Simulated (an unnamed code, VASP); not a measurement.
**Cross-check of InP (honeycomb InP, 1 layer) between VASP and the unnamed code**

One calculation is typed for both programs; each brings its own data sets. How far apart do they land? Of the first pair: The structure shown is the start of the unnamed-code relaxation below; VASP solves that cell, so the two are compared at the walk's first step.

Main program and level: unnamed code; plane waves, with VASP 6.6.1 beside it; PBE.

## 1. The structure

The cell holds 2 atoms: 1 P and 1 In. Its edges and angles: a = 4.250 Å, b = 4.250 Å, c = 15.500 Å, α = 90.0°, β = 90.0°, γ = 120.0°. Vacuum lies along c.

## 2. The unnamed code: relaxation, PBE

The unnamed code runs on its default PAW (the set named soft_2) files.

The two programs are compared at the cell with which this relaxation starts, whose forces are those of its first step.

Contents of input.yaml:

```yaml
crystal:
  lattice:
    - [4.25, 0.0, 0.0]
    - [-2.125, 3.6806079661, 0.0]
    - [0.0, 0.0, 15.5]
  atoms:
    - { symbol: P, position: [0.6666666667, 0.3333333333, 0.4838709677] }
    - { symbol: In, position: [0.3333333333, 0.6666666667, 0.5161290323] }
kpoints:
  mp_grid: { grid: [6, 6, 1] }
hamiltonian:
  xc: pbe
scf:
  occupations: { method: fermi_dirac, width: 0.05 }
  convergence: { dr2_threshold: 1.0e-08 }
efield:
  axis: 3
  dipole_correction: true
  ramp_position: 0.97
  ramp_width: 0.04
relax:
  f_tol: 0.01
  cell: { fix: [c, alpha, beta] }
output:
  write_potential: true
  write_density: true
  volumetric_format: npy
```

Command:

```console
$ dft run input.yaml --threads 2 --pin off --max-ram 4096MiB --backend cpu --events-out ev --progress --plain --runs-dir out
```

Numbers of over 12 decimals in the logs are rounded to 6 here.

The program printed:

```text
Warning: relax.cell: scf.convergence.dr2_threshold = 1e-8 eV is looser than the 2e-10 eV advised for a relaxation that steers and ends on the stress (1e-10 eV for each atom of the cell: 2). What an SCF threshold leaves in a stress goes as its square root, and in the free energy as the threshold itself, and one threshold admits the most on a small cell: [figures from the program's tests cut] Set scf.convergence.dr2_threshold to 2e-10 eV or tighter. The threshold is an SCF's pass mark: one that does not reach it within its budget of iterations ends unconverged, or closes short of it on a stop that the run arms, and scf.convergence.dr2_threshold's page says what that costs each kind of run
Engine: dft, aarch64-unknown-linux-gnu
Pseudopotentials: kind: paw
Pseudopotential: P, paw, valence charge 5, recommended cutoff 420 eV (normal), P.paw
Pseudopotential: In, paw, valence charge 13, recommended cutoff 420 eV (normal), In.paw
Functional definition: PBE
  parameter kappa = 0.804
  parameter beta = 0.066725
  exchange = pbe_x(kappa = kappa, mu = beta*pi^2/3)
  correlation = pbe_c(beta = beta)
Crystal: 2 atoms, lattice volume = 242.460 Å³
Basis set: ecut = 420 eV, 4725 PW (Γ), exchange–correlation on 60×60×216 points (8 copies of the dense FFT grid, shifted against one another)
Bands: 13, of which v1, the nominal top of the filled ones, is band 9 counted from 1 (8 counted from 0)
Symmetry: 6 space group operations
Space group: P3m1 (ITA 156), of the structure as read, at distance tolerance 6.2e-5 Å
k-points: 7 of 36 (time reversal used)
Non-local potential: P, projectors of the file, l = 0: 2, l = 1: 2, l = 2: 2
Non-local potential: In, projectors of the file, l = 0: 2, l = 1: 2, l = 2: 2, l = 3: 2
PAW form: soft (Blöchl's): semilocal exchange-correlation on the pseudo side does not see the compensation charge
PAW one-centre angular grid: P, 110 points (default); XC on 64 Gauss nodes
PAW one-centre angular grid: In, 590 points (default); XC on 64 Gauss nodes
Initial density: superposition of atomic densities (neutral atoms: chi_scale 0, normalization atom), corrected by the library's trained network
Initial wavefunctions: pseudopotential atomic-orbital guess
Functional: x = pbe(κ = 0.804, μ = 0.219515), c = pbe(β = 0.066725)
SCF iter   1: F=—  HF=-6353.123513 eV  |F-HF|=—  |Δ(HF+E_count)|=         —  Δρ=1.91e-3  dr2=1.49e-2  ethr=1.77e-3  p=0.078 e·Å  D=5.79e-2 V/Å  ΔV_dip=-0.90 eV  dr2_dipole=2.25e-5  V_vac-E_F(+/−)=4.21/5.11 eV  ⟨swp⟩=7.4  Hψ=683  notcnv=0
efield: sawtooth ramp at fractional position 0.9700 (set: `efield.ramp_position`, or a place that a band, a saddle search or an elastic batch's reference lends), width 0.0400; the density the first Hamiltonian is built on has a dipole p = 0.078 e·Å; the dipole correction subtracts the counter field D = 5.79e-2 V/Å, which shifts the + side's vacuum level by -0.90 eV against the − side's; the planar-averaged density in the ramp window peaks in size at 2.1e-5 e/Å³
preconditioner: auto → Resta (q_TF=auto, 1.769 Å⁻¹)  ε∞=1.5  [insulator: Δε(μ)=0.883 eV  Ē_g=13.795 eV  σ=0.050 eV  W_gap=1.00  n_scr=26 (ndim 8)  ℏωp=10.1 eV  f_vac=0.691  D(μ)=0.00/eV (n_scr^D=0)  ε∞_Penn≈1.5  vacuum switching on, ρ_ref=1.4e-2 e/Å³]
SCF iter   2: F=—  HF=-6353.123752 eV  |F-HF|=—  |Δ(HF+E_count)|=   2.39e-4  Δρ=7.08e-4  dr2=1.86e-3  ethr=8.28e-5  p=0.082 e·Å  D=6.10e-2 V/Å  ΔV_dip=-0.95 eV  dr2_dipole=2.64e-5  V_vac-E_F(+/−)=4.21/5.15 eV  ⟨swp⟩=2.9  Hψ=238  notcnv=0
SCF iter   3: F=—  HF=-6353.124940 eV  |F-HF|=—  |Δ(HF+E_count)|=   1.19e-3  Δρ=3.03e-4  dr2=5.13e-4  ethr=1.03e-5  p=0.087 e·Å  D=6.47e-2 V/Å  ΔV_dip=-1.00 eV  dr2_dipole=3.79e-5  V_vac-E_F(+/−)=4.16/5.16 eV  ⟨swp⟩=3.1  Hψ=181  notcnv=0
SCF iter   4: F=—  HF=-6353.125172 eV  |F-HF|=—  |Δ(HF+E_count)|=   2.32e-4  Δρ=1.65e-4  dr2=2.72e-4  ethr=2.85e-6  p=0.083 e·Å  D=6.20e-2 V/Å  ΔV_dip=-0.96 eV  dr2_dipole=4.99e-5  V_vac-E_F(+/−)=4.19/5.15 eV  ⟨swp⟩=3.3  Hψ=183  notcnv=0
SCF iter   5: F=—  HF=-6353.125156 eV  |F-HF|=—  |Δ(HF+E_count)|=   1.65e-5  Δρ=4.00e-5  dr2=4.81e-6  ethr=1.51e-6  p=0.086 e·Å  D=6.39e-2 V/Å  ΔV_dip=-0.99 eV  dr2_dipole=8.53e-8  V_vac-E_F(+/−)=4.17/5.16 eV  ⟨swp⟩=2.6  Hψ=141  notcnv=0
SCF iter   6: F=—  HF=-6353.125124 eV  |F-HF|=—  |Δ(HF+E_count)|=   3.17e-5  Δρ=1.40e-5  dr2=4.30e-7  ethr=2.67e-8  p=0.085 e·Å  D=6.38e-2 V/Å  ΔV_dip=-0.99 eV  dr2_dipole=1.39e-10  V_vac-E_F(+/−)=4.17/5.16 eV  ⟨swp⟩=2.6  Hψ=147  notcnv=0
[...]
SCF iter   3: F=—  HF=-6353.128652 eV  |F-HF|=—  |Δ(HF+E_count)|=   4.05e-5  Δρ=7.86e-5  dr2=3.12e-5  ethr=1.21e-6  p=0.085 e·Å  D=6.42e-2 V/Å  ΔV_dip=-0.99 eV  dr2_dipole=3.49e-6  V_vac-E_F(+/−)=4.12/5.12 eV  ⟨swp⟩=2.1  Hψ=113  notcnv=0
SCF iter   4: F=—  HF=-6353.128650 eV  |F-HF|=—  |Δ(HF+E_count)|=   1.87e-6  Δρ=3.38e-5  dr2=3.54e-6  ethr=1.74e-7  p=0.086 e·Å  D=6.46e-2 V/Å  ΔV_dip=-1.00 eV  dr2_dipole=3.48e-8  V_vac-E_F(+/−)=4.12/5.12 eV  ⟨swp⟩=2.1  Hψ=108  notcnv=0
SCF iter   5: F=—  HF=-6353.128608 eV  |F-HF|=—  |Δ(HF+E_count)|=   4.24e-5  Δρ=7.52e-6  dr2=1.33e-7  ethr=1.97e-8  p=0.086 e·Å  D=6.47e-2 V/Å  ΔV_dip=-1.00 eV  dr2_dipole=9.03e-10  V_vac-E_F(+/−)=4.11/5.11 eV  ⟨swp⟩=2.1  Hψ=122  notcnv=0
SCF iter   6: F=-6353.128608 eV  HF=-6353.128608 eV  |F-HF|=3.93e-9  |Δ(HF+E_count)|=   1.34e-7  Δρ=1.25e-6  dr2=4.81e-9  ethr=5.56e-11  p=0.086 e·Å  D=6.47e-2 V/Å  ΔV_dip=-1.00 eV  dr2_dipole=3.58e-11  V_vac-E_F(+/−)=4.11/5.11 eV  ⟨swp⟩=9.3  Hψ=707  notcnv=0
SCF 2 converged in 6 iterations: F = -6353.128608 eV  dr2 = 4.81e-9
relax step   2: F+E_penalty+E_count = -6353.12860778 eV  Δ(F+E_penalty+E_count) = -3.483e-3 eV  max|allowed force component| = 1.369e-2 eV/Å  Δτ_max = 0.0006 Å  P = -0.048 GPa  Ω = 239.749 Å³  energy of the carried Pulay correction = +1.290e-4 eV  fix = [c, alpha, beta]  reactions: c -0.004 GPa  (6 SCF iters, accepted)
[...]
relax step   3: F+E_penalty+E_count = -6353.12880194 eV  Δ(F+E_penalty+E_count) = -1.942e-4 eV  max|allowed force component| = 1.547e-3 eV/Å  Δτ_max = 0.0015 Å  P = +0.002 GPa  Ω = 239.085 Å³  energy of the carried Pulay correction = +1.608e-4 eV  fix = [c, alpha, beta]  reactions: c +0.000 GPa  (6 SCF iters, accepted)
[...]
relax step   4: F+E_penalty+E_count = -6353.12865321 eV  Δ(F+E_penalty+E_count) = +1.487e-4 eV  max|allowed force component| = 1.513e-3 eV/Å  Δτ_max = 0.0000 Å  P = +0.002 GPa  Ω = 239.085 Å³  fix = [c, alpha, beta]  reactions: c -0.000 GPa  stress off target by 2.90e-3 GPa on what of the cell is left free  SCF on the basis re-selected at this cell (its energy is not comparable with the rows above)  (3 SCF iters)
basis re-selected at this cell: Δ(F+E_penalty+E_count) = +1.487e-4 eV, ΔP = -0.000 GPa vs the last step (what re-selecting the basis moved, of the pressure what is left beyond the Pulay correction that the steps carried, after the strain that the cell walked since its last selection, with what the two solves' SCF thresholds leave and, on support functions, any second-order correction that the steps lacked; it is no m [...]
SCF converged after 3 iterations
Free energy (F): -6353.128653 eV
Harris-Foulkes:  -6353.128653 eV  (|F-HF|=7.19e-10)
Internal energy: -6353.128651 eV  (E = F + TS)
E sigma→0 (E₀):  -6353.128652 eV
Entropy (-TS):   -0.000002 eV (-0.001 meV/atom)
Fermi energy:    -2.132368 eV
Dipole field:    D = 0.064533 V/Å  (p = 0.085265 e·Å, saw-weighted, corrected)
Work function:   Φ+ = 4.1035 eV   Φ− = 5.1038 eV
Levels:          The Fermi level and band energies are counted from a zero that moves with the ramp; work functions are not
--- Per-component energies (eV) ---
  E_band       = -218.648753
  E_kinetic    = 310.681781
  E_local      = -5048.045103  (includes V_loc(G=0)·N_el)
  E_nonlocal   = 400.988720
  E_hartree    = 2293.312060
  E_xc         = -275.255316
  E_vxc        = -157.883096  (∫ρ·V_xc dr)
  E_paw        = -4724.144576  (= ΣΔE_a)
  E_vpaw       = -310.711847  (= ΣTr[D̂ρ^β])
  E_aug_tail   = 0.000029  (compensation charges beyond the density's cutoff)
  E_efield     = 0.002751  (sawtooth field / dipole correction)
  E_vefield    = -0.303146  (∫n·V_field dr)
  E_ewald      = 689.331003
  E_smearing   = -0.000002  (= −TS)
  E_closure    = -0.000000  (closes the sum)
  Σ components = -6353.128653   (vs F -6353.128653, Δ=0.00e0)
--- Forces (eV/Å), atoms counted from 1 ---
  atom   1  P      0.00000000    -0.00000000     0.00151228
  atom   2  In     0.00000000     0.00000000    -0.00151313
  max |Σ_I F_I| component: 8.51e-7 eV/Å
--- Stress (GPa, compression-positive) ---
        0.002905       0.000000      -0.000000
        0.000000       0.002905       0.000000
       -0.000000       0.000000      -0.000449
  P = ⅓ Tr σ = 0.0018 GPa (0.018 kbar)
--- Band table (eV; the first three rows and the last of 7) ---
  k-point 0: bands = [... 5 lower, -12.7379, -4.6309, -2.8815, -2.8815, -1.6220, 0.8556, 2.2719, 2.2719]
  k-point 1: bands = [... 5 lower, -12.5080, -5.0639, -3.9665, -3.2839, -0.4338, 1.0214, 2.1265, 2.6384]
  k-point 2: bands = [... 5 lower, -11.9073, -6.8875, -3.9080, -3.5001, -0.3511, 0.5415, 2.6408, 3.5972]
  k-point 6: bands = [... 5 lower, -11.2269, -7.8138, -5.5228, -2.6788, -0.5394, 2.7322, 2.7325, 4.0860]
--- Relaxed structure (3 steps of the walk, 3 accepted, 1 SCFs on fresh bases) ---
  F+E_penalty+E_count = -6353.12865321 eV   max|allowed force component| = 1.513e-3 eV/Å   (the final SCF, on the basis selected at the relaxed cell)
  cell:  # Å, volume = 239.0851 Å³
    - [4.220318, 0, 0]
    - [-2.110159, 3.654902, 0]
    - [0, 0, 15.5]
  atoms:
    - { symbol: P, position: [0.666667, 0.333333, 0.483929] }
    - { symbol: In, position: [0.333333, 0.666667, 0.516071] }
```

Run time: 4.2 s. Hardware: 2 threads of Arm Neoverse V2, shared host; peak memory 0.4 GiB.

## 3. VASP: single point, PBE, start cell, pair 1

The same cell, functional, mesh and smearing now go to VASP, with its own data sets.

Lines of VASP's logs that name or quote its potential files are left out.

Contents of INCAR:

```
SYSTEM = InP
PREC = Accurate
ENCUT = 400
EDIFF = 1E-06
NELM = 120
ISMEAR = -1
SIGMA = 0.05
LREAL = .FALSE.
ALGO = Normal
GGA = PE
NBANDS = 15
LORBIT = 11
LWAVE = .FALSE.
LCHARG = .FALSE.
ISIF = 2
LDIPOL = .TRUE.
IDIPOL = 3
DIPOL = 0.5 0.5 0.5
LVHAR = .TRUE.
LASPH = .TRUE.
GGA_COMPAT = .FALSE.
EFERMI = MIDGAP
NELMDL = -8
```

Contents of POSCAR:

```
InP
1.0
    4.2500000000      0.0000000000      0.0000000000
   -2.1250000000      3.6806080000      0.0000000000
    0.0000000000      0.0000000000     15.5000000000
P In
1 1
Direct
    0.6666666214      0.3333332428      0.4838709677
    0.3333332881      0.6666665761      0.5161290323
```

Contents of KPOINTS:

```
Automatic mesh
0
Gamma
6 6 1
0 0 0
```

PAW data sets: P and In_d (PBE family, release 64).

Command:

```console
$ mpirun -np 1 vasp_std
```

The program printed:

```text
[banner, memory and clock lines left out]
running    1 mpi-ranks, on    1 nodes
 distrk:  each k-point on    1 cores,    1 groups
 distr:  one band on    1 cores,    1 groups

 POSCAR found type information on POSCAR P In
 POSCAR found :  2 types and       2 ions
 LDA part: xc-table for (Slater+PW92), standard interpolation
 POSCAR, INCAR and KPOINTS ok, starting setup
 FFT: planning ... GRIDC
 FFT: planning ... GRID_SOFT
 FFT: planning ... GRID
 WAVECAR not read
 entering main loop
       N       E                     dE             d eps       ncg     rms          rms(c)
DAV:   1     0.104453607287E+03    0.10445E+03   -0.65666E+03   226   0.754E+02
DAV:   2     0.144109299112E+01   -0.10301E+03   -0.10000E+03   252   0.213E+02
DAV:   3    -0.788231113693E+01   -0.93234E+01   -0.92866E+01   252   0.739E+01
DAV:   4    -0.817931067340E+01   -0.29700E+00   -0.29675E+00   274   0.180E+01
DAV:   5    -0.819302573311E+01   -0.13715E-01   -0.13714E-01   343   0.282E+00
DAV:   6    -0.819315048874E+01   -0.12476E-03   -0.12475E-03   274   0.258E-01
DAV:   7    -0.819315805063E+01   -0.75619E-05   -0.75620E-05   343   0.553E-02
DAV:   8    -0.819315819576E+01   -0.14513E-06   -0.14479E-06   282   0.737E-03    0.527E+00
DAV:   9    -0.757060293153E+01    0.62256E+00   -0.13951E+00   306   0.149E+01    0.324E+00
DAV:  10    -0.754019432641E+01    0.30409E-01   -0.32223E-01   294   0.344E+00    0.110E+00
DAV:  11    -0.753453907056E+01    0.56553E-02   -0.25878E-02   295   0.172E+00    0.534E-01
DAV:  12    -0.753173916739E+01    0.27999E-02   -0.74836E-03   273   0.655E-01    0.221E-01
DAV:  13    -0.753181862269E+01   -0.79455E-04   -0.71567E-04   328   0.276E-01    0.150E-01
DAV:  14    -0.753127305014E+01    0.54557E-03   -0.47597E-04   266   0.111E-01    0.417E-02
[...]
DAV:  18    -0.753128811862E+01   -0.77911E-04   -0.31838E-05   252   0.199E-02    0.244E-02
DAV:  19    -0.753135156266E+01   -0.63444E-04   -0.85573E-06   213   0.886E-03    0.144E-02
DAV:  20    -0.753152921234E+01   -0.17765E-03   -0.21688E-05   259   0.176E-02    0.120E-02
DAV:  21    -0.753156654558E+01   -0.37333E-04   -0.36769E-06   219   0.934E-03    0.461E-03
DAV:  22    -0.753158088947E+01   -0.14344E-04   -0.98957E-07   226   0.458E-03    0.259E-03
DAV:  23    -0.753158585051E+01   -0.49610E-05   -0.36007E-07   196   0.356E-03    0.877E-04
DAV:  24    -0.753158844970E+01   -0.25992E-05   -0.16551E-07   182   0.160E-03    0.724E-04
DAV:  25    -0.753158924515E+01   -0.79546E-06   -0.58757E-08   196   0.151E-03
   1 F= -.75315892E+01 E0= -.75315862E+01  d E =-.616673E-05
```

(Part 1 of 2 ends here.)

[Lines on the potential files, build, host, timing and source positions are cut from VASP's logs without a mark.]

[Logs are printed without paths, hosts, clocks, repeated set-up lines and the standing remarks that a program may print on its own settings, such as how far it seeks lower states.]

[Hosts, paths, dates, database ids (printed as entryN), source tags and the programs' standing remarks are cut or masked in the printed files.]

[VASP runs that did not converge can be left out without a line of their own.]
